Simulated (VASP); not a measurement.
# ZrOs (Pm-3m) in VASP: notebook

Runs on ZrOs. Level: r2SCAN. Tasks: single point.

Program: VASP 6.6.1. These are calculated values, not measurements. Logs are shortened: lines on timing, memory, paths and dates and some standing lists are left out, and cuts for length are marked.

## 1. The cell of the first run

It takes space group Pm-3m (No. 221, cubic). Conventional cell: a = 3.275 Å, b = 3.275 Å, c = 3.275 Å, α = 90.00°, β = 90.00°, γ = 90.00°. Os (site symmetry m-3m) has 8 Zr at 2.84 Å and 6 Os at 3.28 Å within 3.7 Å. Within 3.7 Å of Zr (site symmetry m-3m) lie 8 Os at 2.84 Å and 6 Zr at 3.28 Å.

## 2. Single point, r2SCAN

POSCAR

```
ZrOs
1.0
    3.2752482357      0.0000000000      0.0000000000
    0.0000000000      3.2752482357      0.0000000000
    0.0000000000      0.0000000000      3.2752482357
Os Zr
1 1
Direct
    0.5000000000      0.5000000000      0.5000000000
    0.0000000000      0.0000000000      0.0000000000
```

INCAR.step1

```
SYSTEM = ZrOs
  PREC = Accurate
  ENCUT = 660
  ISMEAR = -1
  SIGMA = 0.114
  LREAL = .FALSE.
  LASPH = .TRUE.
  NELM = 120
  NBANDS = 17
  GGA = PE
  ALGO = Normal
  EDIFF = 1E-5
  LWAVE = .TRUE.
  LCHARG = .FALSE.
  GGA_COMPAT = .FALSE.
```

INCAR.step2

```
SYSTEM = ZrOs
  PREC = Accurate
  ENCUT = 660
  EDIFF = 1E-6
  ISMEAR = -1
  SIGMA = 0.114
  LREAL = .FALSE.
  LASPH = .TRUE.
  NELM = 120
  ALGO = Normal
  ISIF = 2
  LWAVE = .FALSE.
  LCHARG = .TRUE.
  METAGGA = R2SCAN
  LMIXTAU = .TRUE.
  LELF = .TRUE.
  LVHAR = .TRUE.
  NBANDS = 17
  ISTART = 1
  GGA_COMPAT = .FALSE.
```

KPOINTS

```
Automatic mesh
0
G
  6 6 6
  0 0 0
```

Potentials or basis: VASP PAW PBE potentials, release 64 (Os, Zr_sv).

Command:

```
$ cat potpaw_PBE.64/Os/POTCAR potpaw_PBE.64/Zr_sv/POTCAR > POTCAR
$ cp INCAR.step1 INCAR
$ mpirun -np 1 vasp_std > vasp.out
$ cp INCAR.step2 INCAR
$ mpirun -np 1 vasp_std > vasp.out
```

OUTCAR:

```text
SYSTEM = ZrOs
   PREC = Accurate
   ENCUT = 660
   EDIFF = 1E-6
   ISMEAR = -1
   LREAL = .FALSE.
   LASPH = .TRUE.
   NELM = 120
   ISIF = 2
   METAGGA = R2SCAN
   ISTART = 1

 ion  position               nearest neighbor table
   1  0.500  0.500  0.500-   2 2.84   2 2.84   2 2.84   2 2.84   2 2.84   2 2.84   2 2.84   2 2.84

   2  0.000  0.000  0.000-   1 2.84   1 2.84   1 2.84   1 2.84   1 2.84   1 2.84   1 2.84   1 2.84

  LATTYP: Found a simple cubic cell.
 ALAT       =     3.2752482357

  Lattice vectors:

 A1 = (   3.2752482357,   0.0000000000,   0.0000000000)
 A2 = (   0.0000000000,   3.2752482357,   0.0000000000)
 A3 = (   0.0000000000,   0.0000000000,   3.2752482357)

Analysis of symmetry for initial positions (statically):
=====================================================================
 Subroutine PRICEL returns:
 Original cell was already a primitive cell.

 Routine SETGRP: Setting up the symmetry group for a
 simple cubic supercell.

 Subroutine GETGRP returns: Found 48 space group operations
 (whereof 48 operations were pure point group operations)
 out of a pool of 48 trial point group operations.

The static configuration has the point symmetry O_h .

Analysis of symmetry for dynamics (positions and initial velocities):
=====================================================================
 Subroutine PRICEL returns:
 Original cell was already a primitive cell.

 Routine SETGRP: Setting up the symmetry group for a
 simple cubic supercell.

 Subroutine GETGRP returns: Found 48 space group operations
 (whereof 48 operations were pure point group operations)
 out of a pool of 48 trial point group operations.

The dynamic configuration has the point symmetry O_h .

 Subroutine INISYM returns: Found 48 space group operations
 (whereof 48 operations are pure point group operations),
 and found     1 'primitive' translations

----------------------------------------------------------------------------------------

                                     Primitive cell

  volume of cell :      35.1344

  direct lattice vectors                    reciprocal lattice vectors
     3.275248236  0.000000000  0.000000000     0.305320369  0.000000000  0.000000000
     0.000000000  3.275248236  0.000000000     0.000000000  0.305320369  0.000000000
     0.000000000  0.000000000  3.275248236     0.000000000  0.000000000  0.305320369

  length of vectors
     3.275248236  3.275248236  3.275248236     0.305320369  0.305320369  0.305320369

  position of ions in fractional coordinates (direct lattice)
     0.500000000  0.500000000  0.500000000
     0.000000000  0.000000000  0.000000000

  ion indices of the primitive-cell ions
   primitive index   ion index
                 1           1
                 2           2

----------------------------------------------------------------------------------------

 KPOINTS: Automatic mesh

Automatic generation of k-mesh.
 Grid dimensions read from file:
 generate k-points for:    6    6    6

 Generating k-lattice:

  Cartesian coordinates                     Fractional coordinates (reciprocal lattice)
     0.050886728  0.000000000  0.000000000     0.166666667  0.000000000  0.000000000
     0.000000000  0.050886728  0.000000000     0.000000000  0.166666667  0.000000000
     0.000000000  0.000000000  0.050886728     0.000000000  0.000000000  0.166666667

  Length of vectors
     0.050886728  0.050886728  0.050886728

  Shift w.r.t. Gamma in fractional coordinates (k-lattice)
     0.000000000  0.000000000  0.000000000

 Subroutine IBZKPT returns following result:
 ===========================================

 Found     20 irreducible k-points:

 Following reciprocal coordinates:
            Coordinates               Weight
  0.000000  0.000000  0.000000      1.000000
  0.166667  0.000000  0.000000      6.000000
  0.333333  0.000000  0.000000      6.000000
  0.500000  0.000000  0.000000      3.000000
  0.166667  0.166667  0.000000     12.000000
  0.333333  0.166667  0.000000     24.000000
[... 12 lines left out ...]
  0.500000  0.500000  0.333333      6.000000
  0.500000  0.500000  0.500000      1.000000
   k-points           NKPTS =     20   k-points in BZ     NKDIM =     20   number of bands    NBANDS=     17
   number of dos      NEDOS =    301   number of ions     NIONS =      2
   total plane-waves  NPLWV =  21952
   dimension x,y,z NGX =    28 NGY =   28 NGZ =   28
   dimension x,y,z NGXF=    56 NGYF=   56 NGZF=   56
   ions per type =               1   1
   NGX,Y,Z   is equivalent  to a cutoff of  14.21, 14.21, 14.21 a.u.
   NGXF,Y,Z  is equivalent  to a cutoff of  28.42, 28.42, 28.42 a.u.
 SYSTEM =  ZrOs
   PREC   = accura    normal or accurate (medium, high low for compatibility)
   ISTART =      1    job   : 0-new  1-cont  2-samecut
   ICHARG =      0    charge: 1-file 2-atom 10-const
   ISPIN  =      1    spin polarized calculation?
   LNONCOLLINEAR =      F non collinear calculations
   LSORBIT =      F    spin-orbit coupling
   LASPH  =      T    aspherical Exc in radial PAW
   ENCUT  =  660.0 eV  48.51 Ry    6.96 a.u.   6.86  6.86  6.86*2*pi/ulx,y,z
   NELM   =    120;   NELMIN=  2; NELMDL=  0     # of ELM steps
   EDIFF  = 0.1E-05   stopping-criterion for ELM
   LREAL  =      F    real-space projection
   EDIFFG = 0.1E-04   stopping-criterion for IOM
   NSW    =      0    number of steps for IOM
   IBRION =     -1    ionic relax: 0-MD 1-quasi-New 2-CG
   NFREE  =      0    steps in history (QN), initial steepest desc. (CG)
   ISIF   =      2    stress and relaxation
   ISYM   =      2    0-nonsym 1-usesym 2-fastsym
   POTIM  = 0.5000    time-step for ionic-motion
   TEBEG  =    0.0;   TEEND  =   0.0 temperature during run
   PSTRESS=    0.0 pullay stress
   NELECT =      20.0000    total number of electrons
   NUPDOWN=      -1.0000    fix difference up-down
   EMIN   =  10.00;   EMAX   =-10.00  energy-range for DOS
   EFERMI =   0.00;   METHOD = LEGACY
   ISMEAR =    -1;   SIGMA  =   0.11  broadening in eV -4-tet -1-fermi 0-gaus
   EFERMI_NEDOS =   21; number of points for ismear=-14 and -15
   IALGO  =     38    algorithm
   IMIX   =      4    mixing-type and parameters
     AMIX     =   0.40;   BMIX     =  1.00
     AMIX_MAG =   1.60;   BMIX_MAG =  1.00
  volume/ion in A,a.u.               =      17.57       118.55
  Fermi-wavevector in a.u.,A,eV,Ry     =   1.356773  2.563930 25.046063  1.840834
  Thomas-Fermi vector in A             =   2.483748
   LORBIT       =      0    0 simple, 1 ext, 2 COOP (PROOUT), +10 PAW based schemes
   METAGGA = R2SCAN    functional components
   LHFCALC =     F    Hartree Fock is set to
   AEXX    =    0.0000 exact exchange contribution
   IVDW    =     0    specifies the selected vdW correction
   LEPSILON=     F    determine dielectric tensor
   LRPA    =     F    only Hartree local field effects (RPA)
 non-spin polarized calculation
  energy-cutoff  :      660.00
  volume of cell :       35.13
 maximum number of plane-waves:      1376
 NGX is ok and might be reduce to    28
   NGX = 13   NGY = 13   NGZ = 13

 number of electron      20.0000000 magnetization

 Free energy of the ion-electron system (eV)
  ---------------------------------------------------
  ext. energy  EPLUGINS =         0.00000000
  ---------------------------------------------------
  free energy    TOTEN  =       -77.03694192 eV

  energy without entropy =      -77.00860296  energy(sigma->0) =      -77.02277244

 E-fermi :   9.8085     XC(G=0): -13.6477

 val. band max:        9.7308473356   @ k =   0.5000   0.5000   0.1667
 cond. band min:       9.9444707532   @ k =   0.5000   0.1667   0.0000
 fundamental gap:      0.2136234176
 Fermi energy:         9.8085149991

 k-point     1 :       0.0000    0.0000    0.0000
  band No.  band energies     occupation
      1     -40.8633      2.00000
      2     -18.0133      2.00000
      3     -18.0133      2.00000
      4     -18.0133      2.00000
      5       1.2745      2.00000
      6       4.3588      2.00000
[... 9 lines left out ...]
     16      17.9728      0.00000
     17      17.9728      0.00000

 k-point     2 :       0.1667    0.0000    0.0000
  band No.  band energies     occupation
      1     -40.8518      2.00000
      2     -18.1477      2.00000
      3     -18.0082      2.00000
      4     -18.0082      2.00000
      5       1.8857      2.00000
      6       4.6492      2.00000
[... 9 lines left out ...]
     16      16.4348      0.00000
     17      20.3662      0.00000

 k-point     3 :       0.3333    0.0000    0.0000
  band No.  band energies     occupation
      1     -40.8285      2.00000
      2     -18.4074      2.00000
      3     -17.9979      2.00000
      4     -17.9979      2.00000
      5       3.4428      2.00000
      6       5.4343      2.00000
[... 9 lines left out ...]
     16      15.1641      0.00000
     17      24.1921      0.00000

 k-point     4 :       0.5000    0.0000    0.0000
  band No.  band energies     occupation
      1     -40.8168      2.00000
      2     -18.5330      2.00000
      3     -17.9928      2.00000
      4     -17.9928      2.00000
      5       4.6819      2.00000
      6       5.9896      2.00000
[... 9 lines left out ...]
     16      15.6173      0.00000
     17      23.8296      0.00000
[... 263 lines left out ...]
      1     -40.7622      2.00000
      2     -18.4164      2.00000
      3     -18.3036      2.00000
      4     -18.2880      2.00000
      5       5.5981      2.00000
      6       5.6883      2.00000
[... 9 lines left out ...]
     16      18.0273      0.00000
     17      18.3672      0.00000

 k-point    19 :       0.5000    0.5000    0.3333
  band No.  band energies     occupation
      1     -40.7525      2.00000
      2     -18.4070      2.00000
      3     -18.4070      2.00000
      4     -18.2903      2.00000
      5       5.9535      2.00000
      6       6.0083      2.00000
[... 9 lines left out ...]
     16      19.0230      0.00000
     17      19.0230      0.00000

 k-point    20 :       0.5000    0.5000    0.5000
  band No.  band energies     occupation
      1     -40.7425      2.00000
      2     -18.4043      2.00000
      3     -18.4043      2.00000
      4     -18.4043      2.00000
      5       6.4693      2.00000
      6       6.4693      2.00000
[... 9 lines left out ...]
     16      20.8275      0.00000
     17      20.8275      0.00000

------------------------ aborting loop because EDIFF is reached ----------------------------------------

  FORCE on cell =-STRESS in cart. coord.  units (eV):
  Direction    XX          YY          ZZ          XY          YZ          ZX
  --------------------------------------------------------------------------------------
  -------------------------------------------------------------------------------------
  Total        0.0103095      0.0103095      0.0103095      0.0000000     -0.0000000      0.0000000
  in kB        0.4701280      0.4701280      0.4701280      0.0000000     -0.0000000      0.0000000
  external PRESSURE =       0.4701280 kB  Pullay stress =       0.0000000 kB

 VOLUME and BASIS-vectors are now :
 -----------------------------------------------------------------------------
  energy-cutoff  :      660.00
  volume of cell :       35.13
      direct lattice vectors                 reciprocal lattice vectors
     3.275248236  0.000000000  0.000000000     0.305320369  0.000000000  0.000000000
     0.000000000  3.275248236  0.000000000     0.000000000  0.305320369  0.000000000
     0.000000000  0.000000000  3.275248236     0.000000000  0.000000000  0.305320369

 POSITION                                       TOTAL-FORCE (eV/Angst)
 -----------------------------------------------------------------------------------
      1.63762      1.63762      1.63762         0.000000      0.000000      0.000000
      0.00000      0.00000      0.00000         0.000000      0.000000      0.000000
 -----------------------------------------------------------------------------------
    total drift:                               -0.000000      0.000000      0.000000

  FREE ENERGIE OF THE ION-ELECTRON SYSTEM (eV)
  ---------------------------------------------------
  free  energy   TOTEN  =       -77.0369419180 eV

  energy  without entropy=      -77.0086029602  energy(sigma->0) =      -77.02277244
```

It took 55 s on 1 thread of Intel Xeon (Emerald Rapids), shared host; peak memory 0.18 GiB.

Results:

* Free energy: -77.0369 eV
* Pressure: 0.0 GPa
* Band gap on the k mesh: zero (bands 10 and 11 overlap by 1.59 eV)

Caveat: the PAW data sets were made with another functional, which shifts forces and pressure a little; spin-orbit coupling is left out, which moves the levels of the heavy elements.

## 3. Single point, r2SCAN

POSCAR

```
ZrOs
1.0
    3.2752458172      0.0000000000      0.0000000000
    0.0000000000      3.2752458172      0.0000000000
    0.0000000000      0.0000000000      3.2752458172
Os Zr
1 1
Direct
    0.5000000000      0.5000000000      0.5000000000
    0.0000000000      0.0000000000      0.0000000000
```

INCAR.step1

```
PREC = Accurate
ENCUT = 660
ISMEAR = -1
SIGMA = 0.114
LREAL = F
LASPH = T
NELM = 120
NBANDS = 17
GGA = PE
ALGO = Normal
EDIFF = 1E-5
LWAVE = T
LCHARG = F
GGA_COMPAT = F
```

INCAR.step2

```
PREC = Accurate
ENCUT = 660
EDIFF = 1E-6
ISMEAR = -1
SIGMA = 0.114
LREAL = F
LASPH = T
NELM = 120
ALGO = Normal
ISIF = 2
LWAVE = F
LCHARG = F
METAGGA = R2SCAN
LMIXTAU = T
NBANDS = 17
ISTART = 1
GGA_COMPAT = F
```

KPOINTS

```
Automatic mesh
0
Gamma
  6 6 6
```

Potentials or basis: VASP PAW PBE potentials, release 64 (Os, Zr_sv).

Command:

```
$ cat potpaw_PBE.64/Os/POTCAR potpaw_PBE.64/Zr_sv/POTCAR > POTCAR
$ cp INCAR.step1 INCAR
$ mpirun -np 1 vasp_std > vasp.out
$ cp INCAR.step2 INCAR
$ mpirun -np 1 vasp_std > vasp.out
```

Run time: 62 s. Hardware: 1 thread of Intel Xeon 8481C, shared host; peak memory 0.18 GiB.

It converged, with:

- Free energy: -77.0369 eV
- Pressure: 0.0 GPa
- Band gap on the k mesh: zero (bands 10 and 11 overlap by 1.59 eV)

Levels at points of the mesh, in eV from the Fermi level:
```csv
k point,band 8,band 9,band 10,band 11,band 12,band 13
"(0.00, 0.00, 0.00)",-1.91,-1.91,-1.91,2.23,2.23,5.20
"(0.50, 0.00, 0.00)",-2.07,-2.07,-1.12,-1.05,0.94,0.94
"(0.50, 0.50, 0.00)",-3.66,0.47,0.54,0.92,0.92,2.81
"(0.50, 0.50, 0.50)",-2.39,-2.39,-2.39,0.57,0.57,3.92
```

Caveat: the PAW data sets were made with another functional, which shifts forces and pressure a little; spin-orbit coupling is left out, which moves the levels of the heavy elements.

The gap in the log of VASP goes by the Fermi energy; the results here count the filled bands.